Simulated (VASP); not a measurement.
The input files of a VASP run:

### INCAR
```
SYSTEM = Sr(AlH)2
PREC = Accurate
ENCUT = 400
EDIFF = 1E-6
NELM = 60
ALGO = Normal
LREAL = .FALSE.
LASPH = .TRUE.
ISMEAR = 1
SIGMA = 0.1
GGA = PE
LMAXMIX = 4
LWAVE = .FALSE.
LCHARG = .FALSE.
ISIF = 2
IMIX = 1
AMIX = 1.9
BMIX = 0.0001
```

**POSCAR**
```
Sr(AlH)2
1
    4.5394800000     0.0000000000     0.0000000000
   -2.2697400000     3.9313050000     0.0000000000
    0.0000000000     0.0000000000     4.7088800000
Sr Al H
1 2 2
Direct
  0.0000000000   0.0000000000   0.0000000000
  0.3333330000   0.6666670000   0.5393300000
  0.6666670000   0.3333330000   0.4606700000
  0.3333330000   0.6666670000   0.9029900000
  0.6666670000   0.3333330000   0.0970100000
```

**KPOINTS**
```
Automatic mesh
0
Gamma
6 6 5
0 0 0
```

POTCAR, in this order: Sr_sv Al H (PBE.64 set). Program: vasp_std.

Q: Does this input run properly? What does VASP do?

A: There is a fault: simple mixing (IMIX = 1) with AMIX above 1 overshoots. Convergence was not reached. Against the sound run, the energy per atom (σ→0) falls by 44905.673 eV/atom; the pressure rises by 824.51 GPa; the largest force rises by 264.430 eV/Å.

File standard output:
```
...
DAV:  21    -0.114958566474E+06   -0.91011E+04   -0.27680E+05  1188   0.511E+03    0.247E+04
DAV:  22    -0.124443675097E+06   -0.94851E+04   -0.30671E+05  1404   0.293E+03    0.263E+04
DAV:  23    -0.132454793631E+06   -0.80111E+04   -0.30072E+05  1188   0.550E+03    0.278E+04
DAV:  24    -0.140903321320E+06   -0.84485E+04   -0.32943E+05  1404   0.318E+03    0.292E+04
DAV:  25    -0.147740291290E+06   -0.68370E+04   -0.31860E+05  1188   0.585E+03    0.305E+04
DAV:  26    -0.155021579166E+06   -0.72813E+04   -0.34732E+05  1404   0.333E+03    0.316E+04
DAV:  27    -0.160859126179E+06   -0.58375E+04   -0.33377E+05  1188   0.610E+03    0.326E+04
DAV:  28    -0.167101371548E+06   -0.62422E+04   -0.36063E+05  1404   0.345E+03    0.335E+04
DAV:  29    -0.171897525100E+06   -0.47962E+04   -0.34515E+05  1183   0.636E+03    0.343E+04
DAV:  30    -0.177209872927E+06   -0.53123E+04   -0.37188E+05  1404   0.359E+03    0.350E+04
DAV:  31    -0.181123894825E+06   -0.39140E+04   -0.35498E+05  1183   0.654E+03    0.357E+04
DAV:  32    -0.185670618698E+06   -0.45467E+04   -0.38095E+05  1404   0.371E+03    0.364E+04
DAV:  33    -0.189037413814E+06   -0.33668E+04   -0.36530E+05  1188   0.667E+03    0.371E+04
DAV:  34    -0.192999260163E+06   -0.39618E+04   -0.39084E+05  1404   0.375E+03    0.376E+04
DAV:  35    -0.195604311355E+06   -0.26051E+04   -0.37066E+05  1188   0.677E+03    0.380E+04
DAV:  36    -0.198859388597E+06   -0.32551E+04   -0.39650E+05  1404   0.384E+03    0.384E+04
DAV:  37    -0.200940844143E+06   -0.20815E+04   -0.37628E+05  1188   0.692E+03    0.387E+04
DAV:  38    -0.203861221555E+06   -0.29204E+04   -0.40304E+05  1404   0.387E+03    0.391E+04
DAV:  39    -0.205567378186E+06   -0.17062E+04   -0.38119E+05  1188   0.695E+03    0.395E+04
DAV:  40    -0.208005090485E+06   -0.24377E+04   -0.40751E+05  1404   0.391E+03    0.398E+04
DAV:  41    -0.209318375013E+06   -0.13133E+04   -0.38532E+05  1188   0.706E+03    0.401E+04
DAV:  42    -0.211456877495E+06   -0.21385E+04   -0.41203E+05  1404   0.393E+03    0.403E+04
DAV:  43    -0.212486591088E+06   -0.10297E+04   -0.38859E+05  1196   0.707E+03    0.404E+04
DAV:  44    -0.214386442866E+06   -0.18999E+04   -0.41536E+05  1404   0.396E+03    0.405E+04
DAV:  45    -0.215066938747E+06   -0.68050E+03   -0.39043E+05  1188   0.712E+03    0.407E+04
DAV:  46    -0.216657935092E+06   -0.15910E+04   -0.41670E+05  1404   0.403E+03    0.409E+04
DAV:  47    -0.217196240140E+06   -0.53831E+03   -0.39311E+05  1188   0.717E+03    0.411E+04
DAV:  48    -0.218627001132E+06   -0.14308E+04   -0.41971E+05  1404   0.402E+03    0.412E+04
DAV:  49    -0.218860821351E+06   -0.23382E+03   -0.39393E+05  1188   0.719E+03    0.413E+04
DAV:  50    -0.220023321374E+06   -0.11625E+04   -0.41917E+05  1404   0.407E+03    0.413E+04
DAV:  51    -0.220153564991E+06   -0.13024E+03   -0.39568E+05  1188   0.723E+03    0.414E+04
DAV:  52    -0.221263515409E+06   -0.11100E+04   -0.42044E+05  1404   0.404E+03    0.414E+04
DAV:  53    -0.221301998842E+06   -0.38483E+02   -0.39658E+05  1188   0.721E+03    0.414E+04
DAV:  54    -0.222303192297E+06   -0.10012E+04   -0.42255E+05  1404   0.406E+03    0.414E+04
DAV:  55    -0.222288854703E+06    0.14338E+02   -0.39742E+05  1188   0.726E+03    0.415E+04
DAV:  56    -0.223296953779E+06   -0.10081E+04   -0.42502E+05  1404   0.404E+03    0.416E+04
DAV:  57    -0.223193277719E+06    0.10368E+03   -0.39832E+05  1196   0.726E+03    0.417E+04
DAV:  58    -0.224019170333E+06   -0.82589E+03   -0.42385E+05  1404   0.408E+03    0.417E+04
DAV:  59    -0.223783349638E+06    0.23582E+03   -0.39869E+05  1188   0.729E+03    0.417E+04
DAV:  60    -0.224545751351E+06   -0.76240E+03   -0.42387E+05  1404   0.409E+03

 -----------------------------------------------------------------------------
|                                                                             |
|           W    W    AA    RRRRR   N    N  II  N    N   GGGG   !!!           |
|           W    W   A  A   R    R  NN   N  II  NN   N  G    G  !!!           |
|           W    W  A    A  R    R  N N  N  II  N N  N  G       !!!           |
|           W WW W  AAAAAA  RRRRR   N  N N  II  N  N N  G  GGG   !            |
|           WW  WW  A    A  R   R   N   NN  II  N   NN  G    G                |
|           W    W  A    A  R    R  N    N  II  N    N   GGGG   !!!           |
|                                                                             |
|     The electronic self-consistency was not achieved in the given           |
|     number of steps (NELM). The forces and other quantities evaluated       |
|     might not be reliable so examine the results carefully. If you find     |
|     spurious results, we suggest increasing NELM, if you were close to      |
|     convergence or switching to a different ALGO or adjusting the           |
|     density mixing parameters otherwise.                                    |
|                                                                             |
 -----------------------------------------------------------------------------

   1 F= -.22454575E+06 E0= -.22454575E+06  d E =0.285635E-90
```

OUTCAR:
```
------------------------ aborting loop EDIFF was not reached (unconverged)  ----------------------------
  FORCE on cell =-STRESS in cart. coord.  units (eV):
  Direction    XX          YY          ZZ          XY          YZ          ZX
  --------------------------------------------------------------------------------------
  Total      395.4564872    395.4564872    506.1079022      0.0000000      0.0000000     -0.0000000
  in kB     7539.6088885   7539.6088886   9649.2427391      0.0000000      0.0000000     -0.0000000
  external PRESSURE =    8242.8201721 kB  Pullay stress =       0.0000000 kB
  volume of cell :       84.04
      direct lattice vectors                 reciprocal lattice vectors
     4.539480000  0.000000000  0.000000000     0.220289549  0.127184230  0.000000000
    -2.269740000  3.931305000  0.000000000     0.000000000  0.254368460  0.000000000
     0.000000000  0.000000000  4.708880000     0.000000000  0.000000000  0.212364724
 POSITION                                       TOTAL-FORCE (eV/Angst)
 -----------------------------------------------------------------------------------
      0.00000      0.00000      0.00000        -0.000000      0.000000      0.000000
     -0.00000      2.62087      2.53964        -0.000000     -0.000000   -264.488573
      2.26974      1.31043      2.16924         0.000000      0.000000    264.488573
     -0.00000      2.62087      4.25207         0.000000     -0.000000   -250.330754
      2.26974      1.31043      0.45681        -0.000000      0.000000    250.330754
 -----------------------------------------------------------------------------------
    total drift:                                0.000000      0.000000     -0.000000
  FREE ENERGIE OF THE ION-ELECTRON SYSTEM (eV)
  ---------------------------------------------------
  free  energy   TOTEN  =   -224545.7513506390 eV

  energy  without entropy=  -224545.7513506390  energy(sigma->0) =  -224545.75135064
```
(Selected blocks of OUTCAR.)

To mend it, remove IMIX, remove AMIX, remove BMIX.

The mended run (PBE GGA, plane waves, VASP's PBE PAW potentials (set 64)) converges, and its OSZICAR ends with
```
   1 F= -.17387125E+02 E0= -.17387082E+02  d E =-.127059E-03
```

The structure comes from a computed database's Al2SrH2 entry (P-3m1); how it stands against other phases isn't given here. The cell was not relaxed at this level.
